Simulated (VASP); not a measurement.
# TiCl2 (Fm-3m) in VASP: a series of runs

Runs on TiCl2. Level: PBEsol. Tasks: single point.

All numbers are computed with VASP 6.6.1; they aren't measurements. Logs are shortened: lines on timing, memory, paths and dates and some standing lists are left out, and cuts for length are marked.

### 1 The cell of the first run

The structure is cubic, space group Fm-3m (No. 225). Conventional cell: a = 6.117 Å, b = 6.117 Å, c = 6.117 Å, α = 90.00°, β = 90.00°, γ = 90.00°. Ti (site symmetry m-3m) has 8 Cl at 2.65 Å within 3.5 Å. Within 3.5 Å of Cl (site symmetry -43m) lie 4 Ti at 2.65 Å and 6 Cl at 3.06 Å.

### 2 Single point, PBEsol

INCAR reads:

```
SYSTEM = TiCl2
  PREC = Accurate
  ENCUT = 520
  EDIFF = 1E-6
  ISMEAR = 0
  SIGMA = 0.02
  LREAL = .False.
  LASPH = .True.
  NELM = 60
  ALGO = Normal
  ISIF = 2
  LWAVE = .False.
  LCHARG = .False.
  GGA = PS
  NBANDS = 20
```

KPOINTS reads:

```
regular mesh
0
Gamma
  8 8 8
  0 0 0
```

POSCAR reads:

```
TiCl2
1.0
    0.0000000000      3.0585208695      3.0585208695
    3.0585208695      0.0000000000      3.0585208695
    3.0585208695      3.0585208695      0.0000000000
Ti Cl
1 2
Direct
    0.0000000000      0.0000000000      0.0000000000
    0.2500000000      0.2500000000      0.2500000000
    0.7500000000      0.7500000000      0.7500000000
```

Potentials or basis: VASP PAW PBE potentials, release 64 (Ti_sv, Cl).

The run is started by

```console
$ cat potpaw_PBE.64/Ti_sv/POTCAR potpaw_PBE.64/Cl/POTCAR > POTCAR
$ mpirun -np 1 vasp_std > vasp.out
```

OUTCAR:

```text
SYSTEM = TiCl2
   PREC = Accurate
   ENCUT = 520
   EDIFF = 1E-6
   ISMEAR = 0
   LREAL = .False.
   LASPH = .True.
   NELM = 60
   ISIF = 2
   GGA = PS

 ion  position               nearest neighbor table
   1  0.000  0.000  0.000-   3 2.65   3 2.65   3 2.65   2 2.65   2 2.65   2 2.65   3 2.65   2 2.65

   2  0.250  0.250  0.250-   1 2.65   1 2.65   1 2.65   1 2.65
   3  0.750  0.750  0.750-   1 2.65   1 2.65   1 2.65   1 2.65

  LATTYP: Found a face centered cubic cell.
 ALAT       =     6.1170417390

  Lattice vectors:

 A1 = (   0.0000000000,   3.0585208695,   3.0585208695)
 A2 = (   3.0585208695,   0.0000000000,   3.0585208695)
 A3 = (   3.0585208695,   3.0585208695,   0.0000000000)

Analysis of symmetry for initial positions (statically):
=====================================================================
 Subroutine PRICEL returns:
 Original cell was already a primitive cell.

 Routine SETGRP: Setting up the symmetry group for a
 face centered cubic supercell.

 Subroutine GETGRP returns: Found 48 space group operations
 (whereof 48 operations were pure point group operations)
 out of a pool of 48 trial point group operations.

The static configuration has the point symmetry O_h .

Analysis of symmetry for dynamics (positions and initial velocities):
=====================================================================
 Subroutine PRICEL returns:
 Original cell was already a primitive cell.

 Routine SETGRP: Setting up the symmetry group for a
 face centered cubic supercell.

 Subroutine GETGRP returns: Found 48 space group operations
 (whereof 48 operations were pure point group operations)
 out of a pool of 48 trial point group operations.

The dynamic configuration has the point symmetry O_h .

 Subroutine INISYM returns: Found 48 space group operations
 (whereof 48 operations are pure point group operations),
 and found     1 'primitive' translations

----------------------------------------------------------------------------------------

                                     Primitive cell

  volume of cell :      57.2222

  direct lattice vectors                    reciprocal lattice vectors
     0.000000000  3.058520870  3.058520870    -0.163477714  0.163477714  0.163477714
     3.058520870  0.000000000  3.058520870     0.163477714 -0.163477714  0.163477714
     3.058520870  3.058520870  0.000000000     0.163477714  0.163477714 -0.163477714

  length of vectors
     4.325401694  4.325401694  4.325401694     0.283151707  0.283151707  0.283151707

  position of ions in fractional coordinates (direct lattice)
     0.000000000  0.000000000  0.000000000
     0.250000000  0.250000000  0.250000000
     0.750000000  0.750000000  0.750000000

  ion indices of the primitive-cell ions
   primitive index   ion index
                 1           1
                 2           2
                 3           3

----------------------------------------------------------------------------------------

 KPOINTS: regular mesh

Automatic generation of k-mesh.
 Grid dimensions read from file:
 generate k-points for:    8    8    8

 Generating k-lattice:

  Cartesian coordinates                     Fractional coordinates (reciprocal lattice)
    -0.020434714  0.020434714  0.020434714     0.125000000  0.000000000  0.000000000
     0.020434714 -0.020434714  0.020434714     0.000000000  0.125000000  0.000000000
     0.020434714  0.020434714 -0.020434714     0.000000000  0.000000000  0.125000000

  Length of vectors
     0.035393963  0.035393963  0.035393963

  Shift w.r.t. Gamma in fractional coordinates (k-lattice)
     0.000000000  0.000000000  0.000000000

 Subroutine IBZKPT returns following result:
 ===========================================

 Found     29 irreducible k-points:

 Following reciprocal coordinates:
            Coordinates               Weight
  0.000000  0.000000  0.000000      1.000000
  0.125000  0.000000  0.000000      8.000000
  0.250000  0.000000  0.000000      8.000000
  0.375000  0.000000  0.000000      8.000000
  0.500000  0.000000  0.000000      4.000000
  0.125000  0.125000  0.000000      6.000000
[... 16 lines left out ...]
  0.500000  0.250000  0.125000     48.000000
 -0.375000  0.250000  0.125000     24.000000
 [... further k-points ...]
   k-points           NKPTS =     29   k-points in BZ     NKDIM =     29   number of bands    NBANDS=     20
   number of dos      NEDOS =    301   number of ions     NIONS =      3
   total plane-waves  NPLWV =  32768
   dimension x,y,z NGX =    32 NGY =   32 NGZ =   32
   dimension x,y,z NGXF=    64 NGYF=   64 NGZF=   64
   ions per type =               1   2
   NGX,Y,Z   is equivalent  to a cutoff of  12.30, 12.30, 12.30 a.u.
   NGXF,Y,Z  is equivalent  to a cutoff of  24.60, 24.60, 24.60 a.u.
 SYSTEM =  TiCl2
   PREC   = accura    normal or accurate (medium, high low for compatibility)
   ISTART =      0    job   : 0-new  1-cont  2-samecut
   ICHARG =      2    charge: 1-file 2-atom 10-const
   ISPIN  =      1    spin polarized calculation?
   LNONCOLLINEAR =      F non collinear calculations
   LSORBIT =      F    spin-orbit coupling
   LASPH  =      T    aspherical Exc in radial PAW
   ENCUT  =  520.0 eV  38.22 Ry    6.18 a.u.   8.04  8.04  8.04*2*pi/ulx,y,z
   NELM   =     60;   NELMIN=  2; NELMDL= -5     # of ELM steps
   EDIFF  = 0.1E-05   stopping-criterion for ELM
   LREAL  =      F    real-space projection
   EDIFFG = 0.1E-04   stopping-criterion for IOM
   NSW    =      0    number of steps for IOM
   IBRION =     -1    ionic relax: 0-MD 1-quasi-New 2-CG
   NFREE  =      0    steps in history (QN), initial steepest desc. (CG)
   ISIF   =      2    stress and relaxation
   ISYM   =      2    0-nonsym 1-usesym 2-fastsym
   POTIM  = 0.5000    time-step for ionic-motion
   TEBEG  =    0.0;   TEEND  =   0.0 temperature during run
   PSTRESS=    0.0 pullay stress
   NELECT =      26.0000    total number of electrons
   NUPDOWN=      -1.0000    fix difference up-down
   EMIN   =  10.00;   EMAX   =-10.00  energy-range for DOS
   EFERMI =   0.00;   METHOD = LEGACY
   ISMEAR =     0;   SIGMA  =   0.02  broadening in eV -4-tet -1-fermi 0-gaus
   EFERMI_NEDOS =   21; number of points for ismear=-14 and -15
   IALGO  =     38    algorithm
   IMIX   =      4    mixing-type and parameters
     AMIX     =   0.40;   BMIX     =  1.00
     AMIX_MAG =   1.60;   BMIX_MAG =  1.00
  volume/ion in A,a.u.               =      19.07       128.72
  Fermi-wavevector in a.u.,A,eV,Ry     =   1.258571  2.378355 21.551653  1.584002
  Thomas-Fermi vector in A             =   2.392174
   LORBIT       =      0    0 simple, 1 ext, 2 COOP (PROOUT), +10 PAW based schemes
   GGA     = PS    functional components
   LHFCALC =     F    Hartree Fock is set to
   AEXX    =    0.0000 exact exchange contribution
   IVDW    =     0    specifies the selected vdW correction
   LEPSILON=     F    determine dielectric tensor
   LRPA    =     F    only Hartree local field effects (RPA)
 non-spin polarized calculation
 Gauss-broadening in eV      SIGMA  =   0.02
  energy-cutoff  :      520.00
  volume of cell :       57.22
 maximum number of plane-waves:      1572
   NGX = 17   NGY = 17   NGZ = 17

 number of electron      25.9999994 magnetization

 Free energy of the ion-electron system (eV)
  ---------------------------------------------------
  ext. energy  EPLUGINS =         0.00000000
  ---------------------------------------------------
  free energy    TOTEN  =       -15.23088140 eV

  energy without entropy =      -15.22827679  energy(sigma->0) =      -15.22957909

 E-fermi :   7.0132     XC(G=0): -10.2989

 val. band max:        7.0088148670   @ k =   0.5000   0.1250   0.0000
 cond. band min:       7.0139665454   @ k =  -0.1250   0.1250   0.0000
 fundamental gap:      0.0051516785
 Fermi energy:         7.0132425589

 k-point     1 :       0.0000    0.0000    0.0000
  band No.  band energies     occupation
      1     -50.6585      2.00000
      2     -27.0380      2.00000
      3     -27.0380      2.00000
      4     -27.0380      2.00000
      5     -11.4156      2.00000
      6      -9.1006      2.00000
[... 12 lines left out ...]
     19      10.9923      0.00000
     20      10.9923      0.00000

 k-point     2 :       0.1250    0.0000    0.0000
  band No.  band energies     occupation
      1     -50.6584      2.00000
      2     -27.0408      2.00000
      3     -27.0384      2.00000
      4     -27.0384      2.00000
      5     -11.3252      2.00000
      6      -9.2053      2.00000
[... 12 lines left out ...]
     19      11.3658      0.00000
     20      11.3884      0.00000

 k-point     3 :       0.2500    0.0000    0.0000
  band No.  band energies     occupation
      1     -50.6582      2.00000
      2     -27.0472      2.00000
      3     -27.0393      2.00000
      4     -27.0393      2.00000
      5     -11.0725      2.00000
      6      -9.4823      2.00000
[... 12 lines left out ...]
     19      11.7524      0.00000
     20      12.3663      0.00000

 k-point     4 :       0.3750    0.0000    0.0000
  band No.  band energies     occupation
      1     -50.6579      2.00000
      2     -27.0536      2.00000
      3     -27.0401      2.00000
      4     -27.0401      2.00000
      5     -10.7083      2.00000
      6      -9.8574      2.00000
[... 12 lines left out ...]
     19      12.2011      0.00000
     20      13.6376      0.00000

 k-point     5 :       0.5000    0.0000    0.0000
  band No.  band energies     occupation
      1     -50.6578      2.00000
      2     -27.0563      2.00000
      3     -27.0405      2.00000
      4     -27.0405      2.00000
      5     -10.3534      2.00000
      6     -10.2131      2.00000
[... 12 lines left out ...]
     19      12.5346      0.00000
     20      14.4980      0.00000

 k-point     6 :       0.1250    0.1250    0.0000
  band No.  band energies     occupation
      1     -50.6584      2.00000
      2     -27.0409      2.00000
      3     -27.0389      2.00000
      4     -27.0389      2.00000
      5     -11.2966      2.00000
      6      -9.2339      2.00000
[... 12 lines left out ...]
     19      10.7602      0.00000
     20      11.8638      0.00000

 k-point     7 :       0.2500    0.1250    0.0000
  band No.  band energies     occupation
      1     -50.6582      2.00000
      2     -27.0457      2.00000
      3     -27.0398      2.00000
      4     -27.0398      2.00000
      5     -11.1033      2.00000
      6      -9.4361      2.00000
[... 12 lines left out ...]
     19      11.0497      0.00000
     20      12.6702      0.00000
[... 277 lines left out ...]
 k-point    20 :      -0.3750    0.3750    0.0000
  band No.  band energies     occupation
      1     -50.6576      2.00000
      2     -27.0535      2.00000
      3     -27.0480      2.00000
      4     -27.0428      2.00000
      5     -10.3178      2.00000
      6     -10.0926      2.00000
[... 12 lines left out ...]
     19      13.3021      0.00000
     20      13.8549      0.00000

 k-point    21 :       0.5000    0.5000    0.0000
  band No.  band energies     occupation
      1     -50.6576      2.00000
      2     -27.0574      2.00000
      3     -27.0438      2.00000
      4     -27.0438      2.00000
      5     -10.4743      2.00000
      6      -9.8892      2.00000
[... 12 lines left out ...]
     19      12.4998      0.00000
     20      13.9732      0.00000

 k-point    22 :       0.3750    0.2500    0.1250
  band No.  band energies     occupation
      1     -50.6580      2.00000
      2     -27.0492      2.00000
      3     -27.0423      2.00000
      4     -27.0403      2.00000
      5     -10.8854      2.00000
      6      -9.6390      2.00000
[... 12 lines left out ...]
     19      11.5785      0.00000
     20      13.4165      0.00000

 k-point    23 :       0.5000    0.2500    0.1250
  band No.  band energies     occupation
      1     -50.6578      2.00000
      2     -27.0525      2.00000
      3     -27.0446      2.00000
      4     -27.0413      2.00000
      5     -10.5799      2.00000
      6      -9.9190      2.00000
[... 12 lines left out ...]
     19      12.3377      0.00000
     20      14.2467      0.00000

 k-point    24 :      -0.3750    0.2500    0.1250
  band No.  band energies     occupation
      1     -50.6577      2.00000
      2     -27.0539      2.00000
      3     -27.0455      2.00000
      4     -27.0417      2.00000
      5     -10.2784      2.00000
      6     -10.2070      2.00000
[... 12 lines left out ...]
     19      12.3653      0.00000
     20      14.5082      0.00000

 [... further k-points ...]
[... 5 lines left out ...]
  --------------------------------------------------------------------------------------
  -------------------------------------------------------------------------------------
  Total       -1.0420977     -1.0420977     -1.0420977      0.0000000     -0.0000000      0.0000000
  in kB      -29.1779429    -29.1779429    -29.1779429      0.0000000     -0.0000000      0.0000000
  external PRESSURE =     -29.1779429 kB  Pullay stress =       0.0000000 kB

 VOLUME and BASIS-vectors are now :
 -----------------------------------------------------------------------------
  energy-cutoff  :      520.00
  volume of cell :       57.22
      direct lattice vectors                 reciprocal lattice vectors
     0.000000000  3.058520870  3.058520870    -0.163477714  0.163477714  0.163477714
     3.058520870  0.000000000  3.058520870     0.163477714 -0.163477714  0.163477714
     3.058520870  3.058520870  0.000000000     0.163477714  0.163477714 -0.163477714

 POSITION                                       TOTAL-FORCE (eV/Angst)
 -----------------------------------------------------------------------------------
      0.00000      0.00000      0.00000        -0.000000      0.000000     -0.000000
      1.52926      1.52926      1.52926        -0.000000     -0.000000     -0.000000
      4.58778      4.58778      4.58778         0.000000      0.000000      0.000000
 -----------------------------------------------------------------------------------
    total drift:                                0.000000     -0.000000      0.000000

  FREE ENERGIE OF THE ION-ELECTRON SYSTEM (eV)
  ---------------------------------------------------
  free  energy   TOTEN  =       -15.2308813970 eV

  energy  without entropy=      -15.2282767906  energy(sigma->0) =      -15.22957909
```

Wall time 12 s (1 thread of Intel Xeon 6975P-C (Granite Rapids), shared host); peak memory 0.18 GiB.

What came out:

```yaml
Free_energy: -15.2309 eV
Pressure: -2.9 GPa
Band_gap_on_the_k_mesh: zero (bands 13 and 14 overlap by 0.52 eV)
```

Caveat: the PAW data sets were made with another functional, which shifts forces and pressure a little; semilocal functionals often make such compounds metallic where correlation or magnetic order opens a gap, which also shifts bond lengths.

### 3 Single point, PBEsol, collinear spin

This run uses another cell than the first one, of 15.26 Å³/atom.

INCAR reads:

```
SYSTEM = TiCl2
PREC = Accurate
ENCUT = 520
EDIFF = 1E-6
ISMEAR = 0
SIGMA = 0.02
LREAL = .False.
LASPH = .True.
NELM = 150
ALGO = Normal
ISIF = 2
LWAVE = .False.
LCHARG = .False.
ISPIN = 2
MAGMOM = 1 0 0
LORBIT = 11
LMAXMIX = 4
GGA = PS
NBANDS = 24
```

KPOINTS reads:

```
Automatic mesh
0
Gamma
  8 8 8
  0 0 0
```

POSCAR reads:

```
TiCl2
1.0
    0.0000000000      2.8392792631      2.8392792631
    2.8392792631      0.0000000000      2.8392792631
    2.8392792631      2.8392792631      0.0000000000
Ti Cl
1 2
Direct
    0.0000000000      0.0000000000      0.0000000000
    0.2500000000      0.2500000000      0.2500000000
    0.7500000000      0.7500000000      0.7500000000
```

Potentials or basis: VASP PAW PBE potentials, release 64 (Ti_sv, Cl).

The run is started by

```console
$ cat potpaw_PBE.64/Ti_sv/POTCAR potpaw_PBE.64/Cl/POTCAR > POTCAR
$ mpirun -np 1 vasp_std > vasp.out
```

Run time: 39 s. Hardware: 1 thread of Intel Xeon 6975P-C (Granite Rapids), shared host; peak memory 0.21 GiB.

The run converged. Its results:

| Quantity | Value |
| --- | --- |
| Free energy | -15.1815 eV |
| Pressure | 25.1 GPa |
| Band gap on the k mesh | 0.15 eV |
| Net moment | 2.00 μB per cell |
| Site moments | Ti +1.54; Cl -0.03 μB |
| Valence electrons inside the program's atomic spheres | Ti 10.38; Cl 5.19 |

Levels at points of the mesh, in eV from the valence-band top:
Spin up:
```tsv
k point	band 10	band 11	band 12	band 13	band 14	band 15	band 16	band 17	band 18	band 19
(0.00, 0.00, 0.00)	-3.89	-3.89	-3.89	-1.10	-1.10	2.97	2.97	2.97	3.67	3.74
(0.50, 0.00, 0.00)	-6.32	-6.04	-6.04	-0.47	-0.47	1.13	2.57	2.57	5.13	7.37
(0.50, 0.50, 0.00)	-4.26	-4.26	-2.63	-1.20	0.00	1.22	1.82	1.82	4.39	6.58
```
Spin down:
```tsv
k point	band 10	band 11	band 12	band 13	band 14	band 15
(0.00, 0.00, 0.00)	-3.82	-3.82	-3.82	0.54	0.54	3.80
(0.50, 0.00, 0.00)	-6.16	-5.91	-5.91	1.12	1.12	2.03
(0.50, 0.50, 0.00)	-4.04	-4.04	-2.61	0.15	2.05	2.11
```

Caveat: the cell stands under pressure; the PAW data sets were made with another functional, which shifts forces and pressure a little. A k mesh can miss the band edges.

(Part 1 of 2 ends here.)
